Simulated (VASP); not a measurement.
Li2Se (antifluorite):

```
CELL_PARAMETERS angstrom
      0.00000     3.00000     3.00000
      3.00000     0.00000     3.00000
      3.00000     3.00000     0.00000
ATOMIC_POSITIONS crystal
  Li 0.25000 0.25000 0.25000
  Li 0.75000 0.75000 0.75000
  Se 0.00000 0.00000 0.00000
```

The lowest empty band near X, direction along the valley's axis, from PBE with spin-orbit coupling in VASP (PAW); its two spin partners are averaged. The gap over the points computed is 2.85 eV, and the next band on that side lies 3.21 eV away at the edge.

Numerical set-up: 520 eV cut-off, 7×7×7 Γ-centred mesh, Gaussian smearing of 0.050 eV, potentials Li_sv Se.

| distance from the edge in k (1/Å) | distance in energy (meV) |
|---|---|
| 0.025 | 3.8 |
| 0.035 | 7.5 |
| 0.050 | 15.2 |
| 0.070 | 29.8 |

**Question.** Fit E(1 + αE) = ħ²k²/2m* (ħ²/2m0 = 3.810 eV Å²) and predict the row at 0.095 1/Å.

**Answer.** The rows don't resolve α, so a parabola serves: the electron mass is m* = 0.626 m0, and so 54.9 meV. The run gave 54.6 meV, -0.3 meV from the fit.

Left out are points under 3 meV from the edge, since the levels carry 0.1 meV, and points farther than half the way to the next band.

The compound is Li2Se in the antifluorite structure. The cell was not relaxed at this level.
